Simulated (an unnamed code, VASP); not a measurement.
# MoS2: VASP beside the unnamed code, part 2 of 3

Wanted: the spread between two codes on one cell, functional and k mesh. The cell is taken from a series of runs on this material, whose earlier steps may have relaxed, scaled, displaced or heated it; both programs get it as it stands.

VASP 6.6.1 and the unnamed code.

So far: Set-up; VASP: zone-centre phonons, PBEsol, pair 1.

## Step 3: unnamed code: zone-centre phonons, PBEsol, pair 1

Level of this step: the unnamed code beside VASP: Kohn-Sham DFT, plane waves, PBEsol (unnamed code).

The unnamed code runs on its PAW soft_1 files.

The same cell, functional and mesh now go to the unnamed code, which takes its cutoff from its data sets.

Contents of input.yaml:

```yaml
crystal:
  lattice:
    - [3.1406000642, 0.0, 0.0]
    - [-1.5703000321, 2.7198394387, 0.0]
    - [0.0, 0.0, 30.0]
  atoms:
    - { symbol: Mo, position: [0.3333333333, 0.6666666667, 0.3333333333] }
    - { symbol: S, position: [0.6666666667, 0.3333333333, 0.3852806923] }
    - { symbol: S, position: [0.6666666667, 0.3333333333, 0.2813859744] }
  periodic: [true, true, false]
kpoints:
  mp_grid: { grid: [12, 12, 1] }
hamiltonian:
  xc: pbesol
  pseudopotentials: { kind: paw, paw: { folder: soft_1 }, xc_functional: pbe }
scf:
  occupations: { method: fixed }
output:
  eigenvalues: true
phonons:
  method: dfpt
```

The run is started by

```sh
$ dft run input.yaml --threads 4 --pin off --max-ram 16384MiB --backend cpu --events-out ev --progress --plain --runs-dir out
```

Numbers of over 12 decimals in the logs are rounded to 6 here.

Output:

```text
Engine: dft, x86_64-unknown-linux-gnu
Pseudopotentials: kind: paw
Pseudopotential: Mo, paw, valence charge 14, recommended cutoff 420 eV (normal), soft_1/Mo.paw
Pseudopotential: S, paw, valence charge 6, recommended cutoff 420 eV (normal), soft_1/S.paw
Functional definition: PBEsol
  exchange = pbesol_x
  correlation = pbesol_c
Crystal: 3 atoms, lattice volume = 256.258 Å³
Basis set: ecut = 420 eV, 4961 PW (Γ), exchange–correlation on 48×48×432 points (8 copies of the dense FFT grid, shifted against one another)
Bands: 17, of which v1, the nominal top of the filled ones, is band 13 counted from 1 (12 counted from 0)
Symmetry: 12 space group operations
k-points: 43 of 144 (irreducible under 2 space group operations, time reversal used)
Non-local potential: Mo, projectors of the file, l = 0: 3, l = 1: 2, l = 2: 2, l = 3: 1
Non-local potential: S, projectors of the file, l = 0: 2, l = 1: 2, l = 2: 1
PAW form: soft (Blöchl's): semilocal exchange-correlation on the pseudo side does not see the compensation charge
PAW frozen core: Mo, regenerated for the run's functional, and the local potential with it (the file was generated under x = pbe(κ = 0.804, μ = 0.219515), c = pbe(β = 0.066725))
PAW frozen core: S, regenerated for the run's functional, and the local potential with it (the file was generated under x = pbe(κ = 0.804, μ = 0.219515), c = pbe(β = 0.066725))
PAW one-centre angular grid: Mo, 590 points (default); XC on 64 Gauss nodes
PAW one-centre angular grid: S, 110 points (default); XC on 64 Gauss nodes
Initial density: superposition of atomic densities (neutral atoms: chi_scale 0, normalization atom)
Initial wavefunctions: pseudopotential atomic-orbital guess
Functional: x = pbesol(κ = 0.804, μ = 0.123457), c = pbesol(β = 0.046)
SCF iter   1: F=—  HF=-6671.600674 eV  |F-HF|=—  |Δ(HF+E_count)|=         —  Δρ=3.93e-2  dr2=5.78e0  ethr=3.10e-3  ⟨swp⟩=7.9  Hψ=5379  notcnv=0  defer=66
preconditioner: auto → none  [insulator: Δε(μ)=1.861 eV  Ē_g=9.012 eV  n_scr=16 (ndim 8)  ℏωp=9.8 eV  f_vac=0.759  ε∞_Penn≈2.2]
SCF iter   2: F=—  HF=-6672.598791 eV  |F-HF|=—  |Δ(HF+E_count)|=   9.98e-1  Δρ=5.10e-2  dr2=1.88e1  ethr=3.10e-3  ⟨swp⟩=5.8  Hψ=2964  notcnv=0  defer=76  recentre
SCF iter   3: F=—  HF=-6670.488151 eV  |F-HF|=—  |Δ(HF+E_count)|=    2.11e0  Δρ=2.02e-2  dr2=1.62e0  ethr=3.10e-3  ⟨swp⟩=5.8  Hψ=2731  notcnv=0  defer=63
SCF iter   4: F=—  HF=-6670.181413 eV  |F-HF|=—  |Δ(HF+E_count)|=   3.07e-1  Δρ=5.36e-3  dr2=3.26e-2  ethr=3.10e-3  ⟨swp⟩=4.2  Hψ=2108  notcnv=0  defer=77
SCF iter   5: F=—  HF=-6670.176131 eV  |F-HF|=—  |Δ(HF+E_count)|=   5.28e-3  Δρ=1.48e-3  dr2=9.70e-3  ethr=1.25e-4  ⟨swp⟩=3.9  Hψ=1769  notcnv=0  defer=86
SCF iter   6: F=—  HF=-6670.174285 eV  |F-HF|=—  |Δ(HF+E_count)|=   1.85e-3  Δρ=1.79e-4  dr2=4.15e-5  ethr=3.73e-5  ⟨swp⟩=3.9  Hψ=1610  notcnv=0  defer=86
SCF iter   7: F=—  HF=-6670.174285 eV  |F-HF|=—  |Δ(HF+E_count)|=   2.97e-7  Δρ=3.64e-5  dr2=2.61e-6  ethr=1.60e-7  ⟨swp⟩=4.2  Hψ=1964  notcnv=0  defer=86
SCF iter   8: F=—  HF=-6670.174277 eV  |F-HF|=—  |Δ(HF+E_count)|=   8.22e-6  Δρ=1.10e-5  dr2=2.07e-7  ethr=1.01e-8  ⟨swp⟩=3.7  Hψ=1660  notcnv=0  defer=86
SCF iter   9: F=—  HF=-6670.174277 eV  |F-HF|=—  |Δ(HF+E_count)|=   3.10e-8  Δρ=1.21e-6  dr2=5.12e-9  ethr=7.98e-10  ⟨swp⟩=3.5  Hψ=1415  notcnv=0  defer=86
SCF iter  10: F=—  HF=-6670.174277 eV  |F-HF|=—  |Δ(HF+E_count)|=  3.88e-10  Δρ=2.19e-7  dr2=1.28e-10  ethr=1.97e-11  ⟨swp⟩=3.5  Hψ=1651  notcnv=0  defer=86
SCF iter  11: F=-6670.174277 eV  HF=-6670.174277 eV  |F-HF|=3.73e-11  |Δ(HF+E_count)|=  1.99e-10  Δρ=3.94e-8  dr2=5.82e-12  ethr=1.00e-12  ⟨swp⟩=21.6  Hψ=9128  notcnv=0
SCF 1 converged in 11 iterations: F = -6670.174277 eV  dr2 = 5.82e-12
  greatest PAW one-centre occupation: 0.999 electrons in one spin orbital (limit 2), on the Mo atom at site 0 (counted from 0), in its partial waves of l = 0
DFPT response loops at Γ: preconditioner auto → none (the input reference at scf.mixing.eps_inf says where Resta's filter doesn't serve); β = 0.50; Broyden in place of MSR1
SCF converged after 11 iterations
Free energy (F): -6670.174277 eV
Harris-Foulkes:  -6670.174277 eV  (|F-HF|=3.73e-11)
Internal energy: -6670.174277 eV  (E = F + TS)
E sigma→0 (E₀):  -6670.174277 eV
Fermi energy:    -5.968622 eV
--- Per-component energies (eV) ---
  E_band       = -576.720110
  E_kinetic    = 634.928658
  E_local      = -45286.642386  (includes V_loc(G=0)·N_el)
  E_nonlocal   = 219.087805
  E_hartree    = 22210.517913
  E_xc         = -351.935284
  E_vxc        = -385.283879  (∫ρ·V_xc dr)
  E_paw        = -4338.633637  (= ΣΔE_a)
  E_vpaw       = -179.846310  (= ΣTr[D̂ρ^β])
  E_aug_tail   = 0.000040  (compensation charges beyond the density's cutoff)
  E_ewald      = 20242.169414
  E_core_change = 0.333199  (= ΣΔE_core)
  E_smearing   = -0.000000  (= −TS)
  E_closure    = -0.000000  (closes the sum)
  Σ components = -6670.174277   (vs F -6670.174277, Δ=0.00e0)
--- Band table (eV; the first three rows and the last of 43) ---
  k-point 0: bands = [... 9 lower, -7.8155, -7.4266, -7.4266, -6.0406, -3.0716, -3.0716, -2.7952, -2.7952]
  k-point 1: bands = [... 9 lower, -8.2923, -7.5995, -7.1148, -6.0836, -3.2190, -3.1071, -2.9207, -2.8820]
  k-point 2: bands = [... 9 lower, -8.1506, -8.0049, -7.0302, -6.3013, -3.6041, -3.2856, -3.2095, -2.4509]
  k-point 42: bands = [... 9 lower, -9.2857, -8.9542, -7.5994, -6.4849, -3.6960, -2.9769, -2.8224, -1.1741]
--- Phonons (Γ-DFPT): 4 representative perturbations + reference, on 43 of 144 k-points (Σ response iterations 19) ---
  k mesh reduced under 2 symmetry operations, with k and −k counted as one. Each operation leaves every solved perturbation unchanged. A smaller set is not used because it would not reduce the number of displacements times k-points to solve
  ASR residual: 3.990e-5 → 0.000e0 eV/Å²; symmetrization residual: 7.631e-6 eV/Å²
  ASR residual per site (eV/Å²): 3.99e-5 3.12e-5 3.12e-5
  Γ frequencies (cm⁻¹): 0.00 0.00 0.00 285.72 285.72 386.51 386.51 406.70 472.24
  non-analytic LO–TO correction: not included (Born effective charges unavailable; polar crystals: no LO–TO splitting at Γ)
```

It took 22 s on 4 threads of Intel Xeon Platinum 8488C (Sapphire Rapids), shared host; peak memory 1.1 GiB.

## Step 4: Comparison

Known differences besides the potentials themselves: fixed occupations in the unnamed code, narrow Gaussian smearing in VASP; the unnamed code cuts the interaction across the vacuum, VASP repeats the sheet without a dipole correction; the cutoff is 420 eV in the unnamed code and 500 eV in VASP; the unnamed code makes its cores anew for this functional, VASP keeps those of its PBE data sets. Total energies have different zeros and are not compared.

The two programs side by side:

| quantity | unnamed code | VASP | difference |
| --- | --- | --- | --- |
| optical mode 1 to 2 (cm⁻¹) | 285.7 | 285.3 | +0.13 % |
| optical mode 3 to 4 (cm⁻¹) | 386.5 | 386.3 | +0.06 % |
| optical mode 5 (cm⁻¹) | 406.7 | 406.3 | +0.11 % |
| optical mode 6 (cm⁻¹) | 472.2 | 472.2 | +0.01 % |

Modes are paired by rising frequency, not by their patterns, so a pair may set unlike modes beside each other; they are those without the splitting of longitudinal modes. Where the cell holds vacuum, a pressure given here is an average over it and none of the material.

## Step 5: VASP: zone-centre phonons, PBEsol, pair 2

Second derivatives magnify differences that forces hide, and they need a tight electronic threshold.

Contents of INCAR:

```
SYSTEM = MoS2
PREC = Accurate
ENCUT = 500
EDIFF = 1E-08
NELM = 120
ISMEAR = 0
SIGMA = 0.01
LREAL = .FALSE.
ALGO = Normal
GGA = PS
NBANDS = 19
LASPH = .TRUE.
LORBIT = 11
LWAVE = .FALSE.
LCHARG = .FALSE.
ISIF = 2
IBRION = 8
GGA_COMPAT = .FALSE.
EFERMI = MIDGAP
NELMDL = -8
KPAR = 2
```

Contents of POSCAR:

```
MoS2
1.0
    3.1720060648      0.0000000000      0.0000000000
   -1.5860030324      2.7198394387      0.0000000000
    0.0000000000      0.0000000000     30.0000000000
Mo S
1 2
Direct
    0.3329339774      0.6658679548      0.3333333333
    0.6668663447      0.3337326893      0.3850995119
    0.6668663447      0.3337326893      0.2815671547
```

Contents of KPOINTS:

```
Automatic mesh
0
Gamma
12 12 1
0 0 0
```

Potentials, in the order of the species: Mo_sv and S (PBE family, release 64).

The run is started by

```sh
$ mpirun -np 2 vasp_std
```

Output:

```text
[banner, memory and clock lines left out]
running    2 mpi-ranks, on    1 nodes
[...]
[... a notice as in an earlier step ...]

 LDA part: xc-table for (Slater+PW92), standard interpolation
 POSCAR, INCAR and KPOINTS ok, starting setup
[...]
entering main loop
       N       E                     dE             d eps       ncg     rms          rms(c)
DAV:   1     0.151020272252E+03    0.15102E+03   -0.12667E+04  2298   0.996E+02
DAV:   2    -0.117047893925E+02   -0.16273E+03   -0.15866E+03  2314   0.217E+02
DAV:   3    -0.247430070912E+02   -0.13038E+02   -0.12992E+02  2268   0.573E+01
DAV:   4    -0.249006327123E+02   -0.15763E+00   -0.15715E+00  2135   0.708E+00
[...]
DAV:  28    -0.234212404574E+02   -0.75555E-07    0.41740E-10  1300   0.636E-05    0.378E-05
DAV:  29    -0.234212404738E+02   -0.16366E-07    0.66269E-10  1153   0.290E-05    0.144E-05
DAV:  30    -0.234212404769E+02   -0.31032E-08    0.69237E-10  1036   0.176E-05
   1 F= -.23421240E+02 E0= -.23421240E+02  d E =0.000000E+00
[...]
RMM:  16    -0.912889636400E-01   -0.23263E-08   -0.15229E-07  2471   0.443E-05    0.223E-07
RMM:  17    -0.912889622265E-01    0.14135E-08   -0.18570E-07  2633   0.444E-05    0.203E-07
RMM:  18    -0.912889623788E-01   -0.15230E-09   -0.18433E-07  2358   0.440E-05    0.930E-08
 first order change of Fermi-energy   0.27636E-02
 force on displaced ion       2 direction 2 :   0.000 -10.027  -0.153
 Linear response progress:
  Degree of freedom:   6/  6
       N       E                     dE             d eps       ncg     rms          rms(c)
RMM:   1    -0.174550095659E+00   -0.17455E+00   -0.11988E-01  4085   0.187E+00
RMM:   2    -0.157217177017E+00    0.17333E-01   -0.14535E-02  2775   0.603E-01    0.359E-01
RMM:   3    -0.157313718433E+00   -0.96541E-04   -0.11204E-03  2623   0.182E-01    0.264E-01
RMM:   4    -0.157518674792E+00   -0.20496E-03   -0.43808E-04  2576   0.121E-01    0.593E-02
[...]
RMM:  13    -0.157490849266E+00   -0.92101E-06   -0.55393E-08  2939   0.192E-04    0.391E-05
RMM:  14    -0.157490986817E+00   -0.13755E-06   -0.73650E-09  3095   0.149E-04    0.301E-05
RMM:  15    -0.157490990584E+00   -0.37669E-08    0.32267E-08  3136   0.130E-04    0.109E-05
 first order change of Fermi-energy   0.13719E+01
 force on displaced ion       2 direction 3 :   0.000  -0.154 -17.507
 Linear response finished
```

OUTCAR, selected parts (step 5):

```text
  Total       -0.7367744     -0.1831752     -0.0213602      0.0000000      0.0000000      0.0000000
  in kB       -4.5608584     -1.1339106     -0.1322264      0.0000000      0.0000000      0.0000000
  external PRESSURE =      -1.9423318 kB  Pullay stress =       0.0000000 kB

 POSITION                                       TOTAL-FORCE (eV/Angst)
 -----------------------------------------------------------------------------------
      0.00000      1.81105     10.00000         0.000000      0.000251      0.000000
      1.58600      0.90770     11.55299        -0.000000     -0.000126      0.000567
      1.58600      0.90770      8.44701        -0.000000     -0.000126     -0.000567
 -----------------------------------------------------------------------------------
    total drift:                               -0.000000      0.000047      0.000075

[... 2 further parts left out ...]
```

## Step 6: unnamed code: zone-centre phonons, PBEsol, pair 2

The same cell, functional and mesh now go to the unnamed code, which takes its cutoff from its data sets.

The cell is taken from a series of runs on this material, whose earlier steps may have relaxed, scaled, displaced or heated it; both programs get it as it stands.

input.yaml, the sections that differ from step 3:

```yaml
crystal:
  lattice:
    - [3.1720060648, 0.0, 0.0]
    - [-1.5860030324, 2.7198394387, 0.0]
    - [0.0, 0.0, 30.0]
  atoms:
    - { symbol: Mo, position: [0.3329339774, 0.6658679548, 0.3333333333] }
    - { symbol: S, position: [0.6668663446, 0.3337326893, 0.3850995119] }
    - { symbol: S, position: [0.6668663446, 0.3337326893, 0.2815671547] }
  periodic: [true, true, false]
# kpoints, hamiltonian, scf, output, phonons: as in step 3
```

The run is started by

```sh
$ dft run input.yaml --threads 4 --pin off --max-ram 16384MiB --backend cpu --events-out ev --progress --plain --runs-dir out
```

Output:

```text
zone centre: on kpoints.mp_grid the ground state, and the responses unless they are solved on pairs of k-points, stand on 43 of the mesh's 144 k-points, reduced under 2 symmetry operations, with k and −k counted as one. Each operation leaves every solved displacement unchanged or reverses it
[...]
Crystal: 3 atoms, lattice volume = 258.820 Å³
[...]
k-point 2: bands = [... 9 lower, -8.2564, -8.0967, -7.0168, -6.2654, -3.5789, -3.3330, -3.2973, -2.5263]
  k-point 42: bands = [... 9 lower, -9.2480, -8.9805, -7.5996, -6.4817, -3.7478, -3.1035, -2.8171, -1.2311]
[...]
ASR residual: 3.815e-4 → 0.000e0 eV/Å²; symmetrization residual: 4.227e-6 eV/Å²
  ASR residual per site (eV/Å²): 3.82e-4 4.51e-5 4.51e-5
  Γ frequencies (cm⁻¹): 0.00 0.00 0.00 283.77 285.05 382.97 385.29 406.13 470.03
[...]
[key lines of the parts left out:]
SCF converged after 10 iterations
Free energy (F): -6670.170615 eV
Fermi energy:    -5.993400 eV
```

The job ended after 27 s (4 threads of Intel Xeon Platinum 8488C (Sapphire Rapids), shared host; peak memory 1.1 GiB).

## Step 7: Side by side

Compared:

| quantity | unnamed code | VASP | difference |
| --- | --- | --- | --- |
| optical mode 1 (cm⁻¹) | 283.8 | 283.6 | +0.04 % |
| optical mode 2 (cm⁻¹) | 285.1 | 284.8 | +0.09 % |
| optical mode 3 (cm⁻¹) | 383.0 | 382.7 | +0.07 % |
| optical mode 4 (cm⁻¹) | 385.3 | 385.1 | +0.06 % |
| optical mode 5 (cm⁻¹) | 406.1 | 405.8 | +0.08 % |
| optical mode 6 (cm⁻¹) | 470.0 | 470.0 | +0.01 % |

Modes are paired by rising frequency, not by their patterns, so a pair may set unlike modes beside each other; they are those without the splitting of longitudinal modes. Where the cell holds vacuum, a pressure given here is an average over it and none of the material.

(Continued in part 3 of 3.)

[Lines on the potential files, build, host, timing and source positions are cut from VASP's logs without a mark.]

[Logs are printed without paths, hosts, clocks, repeated set-up lines and the standing remarks that a program may print on its own settings, such as how far it seeks lower states.]

[Hosts, paths, dates, database ids (printed as entryN), source tags and the programs' standing remarks are cut or masked in the printed files.]

[VASP runs that did not converge can be left out without a line of their own.]
